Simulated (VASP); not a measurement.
Output of a VASP run:

### OSZICAR
```
...
RMM:   3    -0.273345365797E+03   -0.64861E-04   -0.87405E-04   687   0.561E-02    0.237E-02
RMM:   4    -0.273345368886E+03   -0.30891E-05   -0.10386E-04   559   0.200E-02    0.965E-03
RMM:   5    -0.273345370354E+03   -0.14687E-05   -0.20184E-05   419   0.871E-03
  13 F= -.27334537E+03 E0= -.27334070E+03  d E =-.186872E-01  mag=     3.0000
       N       E                     dE             d eps       ncg     rms          rms(c)
DAV:   1    -0.273350256907E+03   -0.48880E-02   -0.80255E-01   640   0.178E+00    0.245E-01
RMM:   2    -0.273353678399E+03   -0.34215E-02   -0.41016E-02   642   0.375E-01    0.112E-01
RMM:   3    -0.273354152738E+03   -0.47434E-03   -0.60985E-03   688   0.144E-01    0.637E-02
RMM:   4    -0.273354194870E+03   -0.42133E-04   -0.87795E-04   660   0.545E-02    0.354E-02
RMM:   5    -0.273354201296E+03   -0.64259E-05   -0.19685E-04   659   0.260E-02    0.137E-02
RMM:   6    -0.273354204928E+03   -0.36314E-05   -0.41365E-05   455   0.119E-02
  14 F= -.27335420E+03 E0= -.27334956E+03  d E =-.883457E-02  mag=     3.0000
       N       E                     dE             d eps       ncg     rms          rms(c)
DAV:   1    -0.273354285206E+03   -0.83910E-04   -0.17963E-01   688   0.840E-01    0.116E-01
RMM:   2    -0.273355060095E+03   -0.77489E-03   -0.92694E-03   642   0.178E-01    0.535E-02
RMM:   3    -0.273355169149E+03   -0.10905E-03   -0.13827E-03   690   0.682E-02    0.308E-02
RMM:   4    -0.273355178385E+03   -0.92358E-05   -0.19566E-04   645   0.258E-02    0.173E-02
RMM:   5    -0.273355179523E+03   -0.11386E-05   -0.44016E-05   476   0.123E-02
  15 F= -.27335518E+03 E0= -.27335054E+03  d E =-.980917E-02  mag=     3.0000
       N       E                     dE             d eps       ncg     rms          rms(c)
DAV:   1    -0.273357271509E+03   -0.20931E-02   -0.64617E-01   672   0.149E+00    0.216E-01
RMM:   2    -0.273359861672E+03   -0.25902E-02   -0.30525E-02   640   0.316E-01    0.842E-02
RMM:   3    -0.273360424282E+03   -0.56261E-03   -0.54934E-03   683   0.129E-01    0.496E-02
RMM:   4    -0.273360475652E+03   -0.51370E-04   -0.72221E-04   658   0.485E-02    0.230E-02
RMM:   5    -0.273360489186E+03   -0.13533E-04   -0.15283E-04   659   0.220E-02    0.106E-02
RMM:   6    -0.273360490887E+03   -0.17018E-05   -0.26341E-05   425   0.906E-03
  16 F= -.27336049E+03 E0= -.27335573E+03  d E =-.531136E-02  mag=     3.0000
       N       E                     dE             d eps       ncg     rms          rms(c)
DAV:   1    -0.273360524622E+03   -0.35437E-04   -0.98916E-03   720   0.185E-01    0.270E-02
RMM:   2    -0.273360565788E+03   -0.41166E-04   -0.48091E-04   640   0.397E-02    0.107E-02
RMM:   3    -0.273360574463E+03   -0.86748E-05   -0.85717E-05   535   0.162E-02    0.636E-03
RMM:   4    -0.273360575274E+03   -0.81108E-06   -0.11390E-05   394   0.603E-03
  17 F= -.27336058E+03 E0= -.27335580E+03  d E =-.539575E-02  mag=     3.0000
       N       E                     dE             d eps       ncg     rms          rms(c)
DAV:   1    -0.273361792691E+03   -0.12182E-02   -0.24794E-01   648   0.931E-01    0.135E-01
RMM:   2    -0.273362754369E+03   -0.96168E-03   -0.11600E-02   640   0.194E-01    0.528E-02
RMM:   3    -0.273362958069E+03   -0.20370E-03   -0.20739E-03   685   0.792E-02    0.310E-02
RMM:   4    -0.273362978372E+03   -0.20303E-04   -0.28378E-04   658   0.294E-02    0.186E-02
RMM:   5    -0.273362980746E+03   -0.23741E-05   -0.63164E-05   523   0.145E-02
  18 F= -.27336298E+03 E0= -.27335827E+03  d E =-.240547E-02  mag=     3.0000
```

**OUTCAR**
```
------------------------ aborting loop because EDIFF is reached ----------------------------------------
  FORCE on cell =-STRESS in cart. coord.  units (eV):
  Direction    XX          YY          ZZ          XY          YZ          ZX
  --------------------------------------------------------------------------------------
  Total       11.5558031     11.5784460     11.5853408     -2.6357686      2.6391699     -2.6302782
  in kB       11.9620044     11.9854432     11.9925805     -2.7284192      2.7319401     -2.7227359
  external PRESSURE =      11.9800094 kB  Pullay stress =       0.0000000 kB
  volume of cell :     1547.77
      direct lattice vectors                 reciprocal lattice vectors
    11.567395522  0.000000000  0.000000000     0.086449884  0.000000000  0.000000000
     0.000000000 11.567395522  0.000000000     0.000000000  0.086449884  0.000000000
     0.000000000  0.000000000 11.567395522     0.000000000  0.000000000  0.086449884
 POSITION                                       TOTAL-FORCE (eV/Angst)
 -----------------------------------------------------------------------------------
      5.76327     11.55095     11.55021         0.004417      0.004610      0.003947
      7.23651      1.43851      1.43805         0.017177     -0.013684     -0.011094
      8.69339      2.87214     11.55996         0.015046     -0.008552     -0.012790
     10.12787      4.32903      1.43852         0.014458     -0.018236     -0.012896
      8.69333     11.55983      2.87169         0.011895     -0.008759     -0.007449
     10.12748      1.43852      4.32870         0.013782     -0.010288     -0.017591
     11.56288      0.00205      0.00116         0.013594     -0.010970     -0.010631
      1.48096      1.42925      1.42854         0.008216      0.010575      0.009309
      2.92114      2.88249     11.56188         0.005775     -0.004545     -0.009007
      4.40071      4.30919      1.48671         0.001644      0.020585      0.006813
      5.76958      5.79482      0.02094         0.000025      0.002293     -0.003761
      7.25513      7.16343      1.48724        -0.017380      0.002160      0.002479
      8.68255      8.64428     11.56304         0.004515     -0.006016     -0.004660
     10.13567     10.08546      1.42916        -0.010378     -0.011667      0.011317
      2.92166     11.56311      2.88161         0.006245     -0.007389     -0.001294
      4.40126      1.48811      4.30924        -0.002597      0.003383      0.016914
      5.96854      2.98297      2.98242        -0.003481      0.007147      0.004658
      8.58158      5.59585      2.98275        -0.002057      0.004762      0.005688
     10.07597      7.16440      4.30967        -0.000112     -0.004606      0.012148
      5.76963      0.02152      5.79409        -0.001432     -0.005686      0.005010
      7.25514      1.48748      7.16277        -0.017044      0.004446      0.004139
      8.58091      2.98379      5.59507        -0.000331      0.002084      0.003927
     10.07524      4.31131      7.16310         0.003766      0.010189     -0.003932
      8.68260     11.56365      8.64388         0.004868     -0.005146     -0.008195
     10.13600      1.42991     10.08432        -0.014762      0.011899     -0.006110
      0.01562      5.80255     11.54979        -0.009813     -0.007381      0.009976
      1.50152      7.18487      1.48566        -0.006777      0.003853      0.007304
      2.87737      8.68877      0.03661        -0.004689     -0.000025     -0.002103
      4.38163     10.06386      1.48539        -0.005893      0.009680      0.007714
      0.00766      2.87158      2.87170         0.001570     -0.004986     -0.006728
      1.43249      4.32139      4.32083         0.014102      0.003269      0.002659
      2.96894      5.75419      2.98755         0.003294      0.004798      0.015760
      4.47430      7.09260      4.57652        -0.009027      0.007741      0.007306
      5.81215      8.59776      2.98754        -0.004261     -0.008176      0.015985
      7.24445     10.13442      4.32082        -0.003276     -0.016794      0.001570
      0.01576     11.55052      5.80224        -0.009409      0.009708     -0.005569
      1.50141      1.48683      7.18471        -0.006757      0.009435      0.000099
      2.96924      2.98856      5.75386         0.001008      0.015251      0.005902
      4.47436      4.57691      7.09281        -0.007040      0.008855      0.004978
      6.98907      7.09415      7.09314        -0.012021      0.004094      0.006042
      8.57739      8.59758      5.75363        -0.015317      0.002354      0.009224
     10.07992     10.06475      7.18456        -0.008029      0.001266      0.005409
      2.87649      0.03685      8.68786        -0.002376      0.001089      0.004609
      4.38080      1.48577     10.06318        -0.004207      0.005002      0.009490
      5.81227      2.98762      8.59770        -0.004593      0.016083     -0.008839
      7.24442      4.32112     10.13446        -0.002113      0.001687     -0.018787
      8.57710      5.75438      8.59732        -0.018577      0.007663      0.000623
     10.07967      7.18473     10.06447        -0.008243      0.005538      0.002202
      0.00116      8.64366      2.88238         0.008235     -0.003367     -0.005569
      1.46725     10.09775      4.32970         0.005878     -0.002476      0.002290
     11.54335      5.79527      5.79389         0.002327     -0.000356      0.001931
      1.42620      7.24532      7.24461         0.012844     -0.009585     -0.011125
      2.90064      8.66470      5.80620         0.008058     -0.011727      0.012504
      4.31892     10.13897      7.24501         0.010492     -0.008543     -0.010724
      0.00026      2.88344      8.64271         0.010990     -0.001971     -0.004845
      1.46694      4.33050     10.09664         0.004446      0.000553     -0.001339
...
```
(Selected blocks of OUTCAR.)

### POSCAR
```
Ge62O
1
   11.5673955216     0.0000000000     0.0000000000
    0.0000000000    11.5673955216    -0.0000000000
   -0.0000000000    -0.0000000000    11.5673955216
Ge O
62 1
Direct
  0.5000000000   0.0000000000   0.0000000000
  0.6250000000   0.1250000000   0.1250000000
  0.7500000000   0.2500000000   0.0000000000
  0.8750000000   0.3750000000   0.1250000000
  0.7500000000   0.0000000000   0.2500000000
  0.8750000000   0.1250000000   0.3750000000
  0.0000000000   0.0000000000   0.0000000000
  0.1250000000   0.1250000000   0.1250000000
  0.2500000000   0.2500000000   0.0000000000
  0.3750000000   0.3750000000   0.1250000000
  0.5000000000   0.5000000000   0.0000000000
  0.6250000000   0.6250000000   0.1250000000
  0.7500000000   0.7500000000   0.0000000000
  0.8750000000   0.8750000000   0.1250000000
  0.2500000000   0.0000000000   0.2500000000
  0.3750000000   0.1250000000   0.3750000000
  0.4959250000   0.2495270000   0.2472440000
  0.7511230000   0.4974840000   0.2469160000
  0.8750000000   0.6250000000   0.3750000000
  0.5000000000   0.0000000000   0.5000000000
  0.6250000000   0.1250000000   0.6250000000
  0.7497430000   0.2456600000   0.4961810000
  0.8750000000   0.3750000000   0.6250000000
  0.7500000000   0.0000000000   0.7500000000
  0.8750000000   0.1250000000   0.8750000000
  0.0000000000   0.5000000000   0.0000000000
  0.1250000000   0.6250000000   0.1250000000
  0.2500000000   0.7500000000   0.0000000000
  0.3750000000   0.8750000000   0.1250000000
  0.0000000000   0.2500000000   0.2500000000
  0.1250000000   0.3750000000   0.3750000000
  0.2500000000   0.5000000000   0.2500000000
  0.3750000000   0.6250000000   0.3750000000
  0.5000000000   0.7500000000   0.2500000000
  0.6250000000   0.8750000000   0.3750000000
  0.0000000000   0.0000000000   0.5000000000
  0.1250000000   0.1250000000   0.6250000000
  0.2500000000   0.2500000000   0.5000000000
  0.3750000000   0.3750000000   0.6250000000
  0.6250000000   0.6250000000   0.6250000000
  0.7500000000   0.7500000000   0.5000000000
  0.8750000000   0.8750000000   0.6250000000
  0.2500000000   0.0000000000   0.7500000000
  0.3750000000   0.1250000000   0.8750000000
  0.5000000000   0.2500000000   0.7500000000
  0.6250000000   0.3750000000   0.8750000000
  0.7500000000   0.5000000000   0.7500000000
  0.8750000000   0.6250000000   0.8750000000
  0.0000000000   0.7500000000   0.2500000000
  0.1250000000   0.8750000000   0.3750000000
  0.0000000000   0.5000000000   0.5000000000
  0.1250000000   0.6250000000   0.6250000000
  0.2500000000   0.7500000000   0.5000000000
  0.3750000000   0.8750000000   0.6250000000
  0.0000000000   0.2500000000   0.7500000000
  0.1250000000   0.3750000000   0.8750000000
  0.2500000000   0.5000000000   0.7500000000
  0.3750000000   0.6250000000   0.8750000000
  0.5000000000   0.7500000000   0.7500000000
  0.6250000000   0.8750000000   0.8750000000
  0.0000000000   0.7500000000   0.7500000000
  0.1250000000   0.8750000000   0.8750000000
  0.5009310000   0.4997520000   0.4987550000
```

Task: Write an INCAR and KPOINTS that could have produced this output.

Result: One answer among several that fit: the input of the run itself, PBE GGA, plane waves, VASP's PBE PAW potentials (set 64).

### INCAR
```
SYSTEM=Ge62O
PREC=Normal; ENCUT=400; LREAL=Auto
LASPH=.True.; ISYM=0; NELECT=255.0
EDIFF=1E-5; NELM=100; NELMIN=4
ALGO=Fast; LMAXMIX=4
ISMEAR=0; SIGMA=0.05
GGA=PE
ISPIN=2; MAGMOM=63*0.0476; NUPDOWN=3
IBRION=2; NSW=70; ISIF=2
EDIFFG=-0.03
LWAVE=.True.; LCHARG=.False.; LORBIT=10
```

### KPOINTS
```
K-points
0
G
 1 1 1
0 0 0
```

POTCAR, in this order: Ge O (PBE.64 set). Program: vasp_gam.

At this cut-off the stress carries a Pulay error, which pulls relaxed volumes low. The cell is charged, with a uniform compensating background. The supercell is sampled at Γ alone, which is coarse: total energies, pressure and levels can be off, energies of defects by several tenths of an eV.

The cell is a supercell with a defect, built from Ge (diamond): O_Ge-vac_Ge, charge -1.
